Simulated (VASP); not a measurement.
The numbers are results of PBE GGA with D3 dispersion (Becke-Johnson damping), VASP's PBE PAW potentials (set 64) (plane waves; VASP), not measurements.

VASP input:

**INCAR**
```
LWAVE=F
SYSTEM=SnS2
EDIFFG=-0.01
GGA=PE   ! PBE
LCHARG=F
LREAL=F
ALGO=Normal
ENCUT=520
IVDW=12   ! D3, Becke-Johnson
ISIF=4   ! ions and shape, fixed volume
LASPH=T   ! aspherical one-centre terms
IBRION=2
PREC=Accurate
ISMEAR=0   ! Gaussian
LMAXMIX=4   ! l cut-off of mixed one-centre charges
NELM=100   ! most electronic steps
NSW=30
SIGMA=0.05   ! width (eV)
EDIFF=1E-7   ! SCF stop (eV)
```

### POSCAR
```
SnS2
1
    1.8526283908    -3.2088467836     0.0000000000
    1.8526283908     3.2088467836     0.0000000000
    0.0000000000     0.0000000000     5.8612125137
Sn S
1 2
Direct
  0.0000000000   0.0000000000   0.0000000000
  0.3333330000   0.6666670000   0.2543552760
  0.6666670000   0.3333330000   0.7456447240
```

KPOINTS:
```
Automatic mesh
0
Gamma
7 7 4
0 0 0
```

POTCAR, in this order: Sn_d S (PBE.64 set). Program: vasp_std.

What VASP printed:

**OSZICAR**
```
       N       E                     dE             d eps       ncg     rms          rms(c)
DAV:   1     0.203338473185E+03    0.20334E+03   -0.12710E+04   953   0.180E+03
DAV:   2     0.855797822398E+01   -0.19478E+03   -0.19163E+03  1043   0.415E+02
DAV:   3    -0.129011160681E+02   -0.21459E+02   -0.20779E+02  1193   0.124E+02
DAV:   4    -0.136490017740E+02   -0.74789E+00   -0.74669E+00  1228   0.247E+01
DAV:   5    -0.136664832693E+02   -0.17481E-01   -0.17479E-01  1449   0.379E+00    0.823E+00
DAV:   6    -0.131871653057E+02    0.47932E+00   -0.12397E+00  1452   0.123E+01    0.603E+00
DAV:   7    -0.131673885977E+02    0.19777E-01   -0.26868E-01  1266   0.354E+00    0.207E+00
DAV:   8    -0.131674935801E+02   -0.10498E-03   -0.23940E-02  1253   0.160E+00    0.624E-01
DAV:   9    -0.131679796180E+02   -0.48604E-03   -0.24669E-03  1252   0.411E-01    0.142E-01
DAV:  10    -0.131679825463E+02   -0.29282E-05   -0.30208E-04  1385   0.142E-01    0.733E-02
DAV:  11    -0.131680415851E+02   -0.59039E-04   -0.92716E-05  1151   0.628E-02    0.265E-02
DAV:  12    -0.131680405973E+02    0.98776E-06   -0.39140E-06  1370   0.150E-02    0.167E-02
DAV:  13    -0.131680426079E+02   -0.20107E-05   -0.43021E-06  1096   0.151E-02    0.502E-03
DAV:  14    -0.131680425963E+02    0.11675E-07   -0.11699E-07  1058   0.250E-03
   1 F= -.14122873E+02 E0= -.14122873E+02  d E =-.141229E+02
       N       E                     dE             d eps       ncg     rms          rms(c)
DAV:   1    -0.131717336840E+02   -0.36911E-02   -0.34238E-01   954   0.293E+00    0.273E-01
DAV:   2    -0.131731074787E+02   -0.13738E-02   -0.17829E-02  1215   0.103E+00    0.924E-02
DAV:   3    -0.131729871790E+02    0.12030E-03   -0.37574E-04  1250   0.179E-01    0.637E-02
DAV:   4    -0.131729484890E+02    0.38690E-04   -0.18616E-04  1236   0.122E-01    0.245E-02
DAV:   5    -0.131729485376E+02   -0.48542E-07   -0.28277E-05  1249   0.475E-02    0.149E-02
DAV:   6    -0.131729488375E+02   -0.29997E-06   -0.19279E-06  1420   0.154E-02    0.780E-03
DAV:   7    -0.131729487570E+02    0.80510E-07   -0.76277E-07  1093   0.829E-03
   2 F= -.14127484E+02 E0= -.14127484E+02  d E =-.461103E-02
       N       E                     dE             d eps       ncg     rms          rms(c)
DAV:   1    -0.131737269711E+02   -0.77813E-03   -0.53081E-01   952   0.365E+00    0.346E-01
DAV:   2    -0.131758709298E+02   -0.21440E-02   -0.27822E-02  1220   0.128E+00    0.116E-01
DAV:   3    -0.131756765759E+02    0.19435E-03   -0.56672E-04  1216   0.220E-01    0.799E-02
DAV:   4    -0.131756161909E+02    0.60385E-04   -0.30149E-04  1249   0.153E-01    0.305E-02
DAV:   5    -0.131756162162E+02   -0.25363E-07   -0.45024E-05  1196   0.597E-02    0.188E-02
DAV:   6    -0.131756166093E+02   -0.39311E-06   -0.32759E-06  1395   0.195E-02    0.993E-03
DAV:   7    -0.131756164756E+02    0.13374E-06   -0.11223E-06  1108   0.102E-02    0.477E-03
DAV:   8    -0.131756165162E+02   -0.40576E-07   -0.23067E-07   982   0.368E-03
   3 F= -.14129787E+02 E0= -.14129787E+02  d E =-.691432E-02
       N       E                     dE             d eps       ncg     rms          rms(c)
DAV:   1    -0.131840892581E+02   -0.84728E-02   -0.35849E-01   957   0.430E+00    0.552E-01
DAV:   2    -0.131799087845E+02    0.41805E-02   -0.23455E-02  1162   0.168E+00    0.283E-01
DAV:   3    -0.131780328904E+02    0.18759E-02   -0.34210E-03  1193   0.605E-01    0.152E-01
DAV:   4    -0.131777038742E+02    0.32902E-03   -0.72767E-04  1325   0.341E-01    0.421E-02
DAV:   5    -0.131776931601E+02    0.10714E-04   -0.14239E-04  1421   0.116E-01    0.186E-02
DAV:   6    -0.131776942825E+02   -0.11223E-05   -0.20975E-05  1155   0.448E-02    0.628E-03
DAV:   7    -0.131776945118E+02   -0.22932E-06   -0.18596E-06  1058   0.160E-02    0.356E-03
DAV:   8    -0.131776945187E+02   -0.68740E-08   -0.12915E-07   866   0.477E-03
   4 F= -.14131703E+02 E0= -.14131703E+02  d E =-.191618E-02
       N       E                     dE             d eps       ncg     rms          rms(c)
DAV:   1    -0.131826115331E+02   -0.49170E-02   -0.23447E-01   958   0.348E+00    0.446E-01
DAV:   2    -0.131798489164E+02    0.27626E-02   -0.15365E-02  1155   0.140E+00    0.228E-01
DAV:   3    -0.131786206516E+02    0.12283E-02   -0.22638E-03  1200   0.501E-01    0.123E-01
DAV:   4    -0.131784065667E+02    0.21408E-03   -0.48354E-04  1358   0.274E-01    0.344E-02
DAV:   5    -0.131783992044E+02    0.73623E-05   -0.91795E-05  1432   0.939E-02    0.151E-02
DAV:   6    -0.131783999463E+02   -0.74187E-06   -0.14214E-05  1137   0.362E-02    0.505E-03
DAV:   7    -0.131784000771E+02   -0.13084E-06   -0.12811E-06  1091   0.130E-02    0.295E-03
DAV:   8    -0.131784000746E+02    0.25384E-08   -0.83445E-08   723   0.381E-03
   5 F= -.14132293E+02 E0= -.14132293E+02  d E =-.250599E-02
       N       E                     dE             d eps       ncg     rms          rms(c)
DAV:   1    -0.131785827919E+02   -0.18271E-03   -0.81879E-03   959   0.650E-01    0.829E-02
DAV:   2    -0.131784861704E+02    0.96621E-04   -0.53638E-04  1148   0.287E-01    0.425E-02
DAV:   3    -0.131784433421E+02    0.42828E-04   -0.80693E-05  1297   0.101E-01    0.228E-02
DAV:   4    -0.131784359471E+02    0.73949E-05   -0.16837E-05  1404   0.511E-02    0.648E-03
DAV:   5    -0.131784356803E+02    0.26680E-06   -0.30871E-06  1412   0.174E-02    0.286E-03
DAV:   6    -0.131784356658E+02    0.14487E-07   -0.51795E-07  1121   0.644E-03
   6 F= -.14132308E+02 E0= -.14132308E+02  d E =-.252103E-02
       N       E                     dE             d eps       ncg     rms          rms(c)
DAV:   1    -0.131784649153E+02   -0.29235E-04   -0.33132E-03   952   0.292E-01    0.256E-02
DAV:   2    -0.131784785281E+02   -0.13613E-04   -0.17513E-04  1216   0.105E-01    0.972E-03
DAV:   3    -0.131784773374E+02    0.11907E-05   -0.39494E-06  1221   0.186E-02    0.698E-03
DAV:   4    -0.131784770353E+02    0.30207E-06   -0.19483E-06  1250   0.125E-02    0.277E-03
DAV:   5    -0.131784770711E+02   -0.35757E-07   -0.22349E-07   767   0.490E-03
   7 F= -.14132325E+02 E0= -.14132325E+02  d E =-.164729E-04
```

File OUTCAR:
```
------------------------ aborting loop because EDIFF is reached ----------------------------------------
 Edisp (eV)   -0.95385
  FORCE on cell =-STRESS in cart. coord.  units (eV):
  Direction    XX          YY          ZZ          XY          YZ          ZX
  --------------------------------------------------------------------------------------
  Total      -0.30820    -0.30820    -0.30867     0.00000     0.00000     0.00000
  in kB      -7.08577    -7.08577    -7.09667     0.00000     0.00000     0.00000
  external pressure =       -7.09 kB  Pullay stress =        0.00 kB
  volume of cell :       69.69
      direct lattice vectors                 reciprocal lattice vectors
     1.838851278 -3.184984078  0.000000000     0.271908885 -0.156986656 -0.000000000
     1.838851278  3.184984078 -0.000000000     0.271908885  0.156986656 -0.000000000
     0.000000000 -0.000000000  5.949368813    -0.000000000  0.000000000  0.168085058
  FREE ENERGIE OF THE ION-ELECTRON SYSTEM (eV)
  ---------------------------------------------------
  free  energy   TOTEN  =       -14.1323247642 eV

  energy  without entropy=      -14.1323247642  energy(sigma->0) =      -14.13232476

 reached required accuracy - stopping structural energy minimisation
```
(Selected blocks of OUTCAR.)

### CONTCAR
```
SnS2
   1.00000000000000
     1.8388512782255966   -3.1849840782693257    0.0000000000000000
     1.8388512782255966    3.1849840782693257   -0.0000000000000000
     0.0000000000000000   -0.0000000000000000    5.9493688131561875
  Sn              S
     1     2
Direct
     0.0000000000000000    0.0000000000000000    1.0000000000000000
     0.3333330000000032    0.6666669999999968    0.2485128377570236
     0.6666669999999968    0.3333330000000032    0.7514871622429764
```

### OUTCAR
```
 val. band max:        4.3794450799   @ k =   0.0000   0.0000   0.0000

 cond. band min:       5.8153303142   @ k =  -0.0000   0.4286   0.2500


 Fermi energy:         4.6241000980

 k-point     1 :       0.0000    0.0000    0.0000
  band No.  band energies     occupation
      1     -16.5205      2.00000
      2     -16.5205      2.00000
      3     -16.4829      2.00000
      4     -16.4574      2.00000
      5     -16.4574      2.00000
      6      -9.2279      2.00000
      7      -7.2636      2.00000
      8      -1.1559      2.00000
      9       3.7743      2.00000
     10       3.7743      2.00000
     11       4.0448      2.00000
     12       4.0449      2.00000
     13       4.3794      2.00000
     14       6.2209      0.00000
     15       8.0312      0.00000
     16       9.7813      0.00000
     17       9.7813      0.00000

 k-point     2 :       0.1429    0.0000    0.0000
  band No.  band energies     occupation
      1     -16.5321      2.00000
      2     -16.5100      2.00000
      3     -16.4750      2.00000
      4     -16.4639      2.00000
      5     -16.4563      2.00000
      6      -9.0076      2.00000
      7      -7.1178      2.00000
      8      -1.1205      2.00000
      9       2.2842      2.00000
     10       3.1706      2.00000
     11       3.2733      2.00000
     12       4.2594      2.00000
     13       4.3633      2.00000
     14       7.0854      0.00000
     15       8.7762      0.00000
     16       9.6354      0.00000
     17      10.1531      0.00000

 k-point     3 :       0.2857    0.0000    0.0000
  band No.  band energies     occupation
      1     -16.5626      2.00000
      2     -16.4944      2.00000
      3     -16.4812      2.00000
      4     -16.4499      2.00000
      5     -16.4455      2.00000
      6      -8.3882      2.00000
      7      -6.8062      2.00000
      8      -1.4188      2.00000
      9       0.8076      2.00000
     10       2.0475      2.00000
     11       2.4329      2.00000
...
```

Unless said otherwise, spin-orbit coupling is left out, though it shifts the bands of the heavy elements here.

The compound is SnS2 in the 1T layered structure. This cell is one point of a volume scan, at 1.03 of the reference volume. Symmetry was kept, so distortions that lower it aren't found.
